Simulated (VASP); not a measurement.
Calculation: PBEsol GGA, VASP's PBE PAW potentials (set 64) (plane waves; VASP). For the alloy's cell: Run with 400 eV cut-off, 8×8×15 Γ-centred mesh, tetrahedra with Blöchl corrections, potentials Rh_pv Pt.

```tsv
end member	E (eV/atom)	V (Å³/atom)	gap (eV)
Pt (fcc)	-6.9625	15.00	0.00
Rh (fcc)	-8.1373	13.45	0.00
```

An ordered cell with a fraction 0.25 of the second end member relaxes to

```cif
data_Pt6Rh2
_chemical_formula_sum 'Rh2 Pt6'
_space_group_name_H-M_alt 'Cmmm'
_space_group_IT_number 65
_space_group_name_Hall '-C 2 2'
_cell_length_a 5.48140
_cell_length_b 7.74971
_cell_length_c 2.75214
_cell_angle_alpha 90.000
_cell_angle_beta 90.000
_cell_angle_gamma 90.000
loop_
_atom_site_label
_atom_site_type_symbol
_atom_site_symmetry_multiplicity
_atom_site_Wyckoff_symbol
_atom_site_fract_x
_atom_site_fract_y
_atom_site_fract_z
_atom_site_occupancy
Rh1 Rh 2 a 0.00000 0.00000 0.00000 1
Pt1 Pt 4 f 0.25000 0.25000 0.50000 1
Pt2 Pt 2 b 0.00000 0.50000 0.00000 1
```
(The calculation used a cell of 4 atoms; values per cell refer to that cell.)

Unless said otherwise, spin-orbit coupling is left out, though it shifts the bands of the heavy elements here.

### Question
Estimate the mixing energy, the deviation from a linear volume and the gap.

### Answer
Its energy is -7.2572 eV/atom, so the mixing energy is -1 meV/atom. The volume of 14.61 Å³/atom lies -0.0 % from the linear mean. The cell is without a gap at this level.
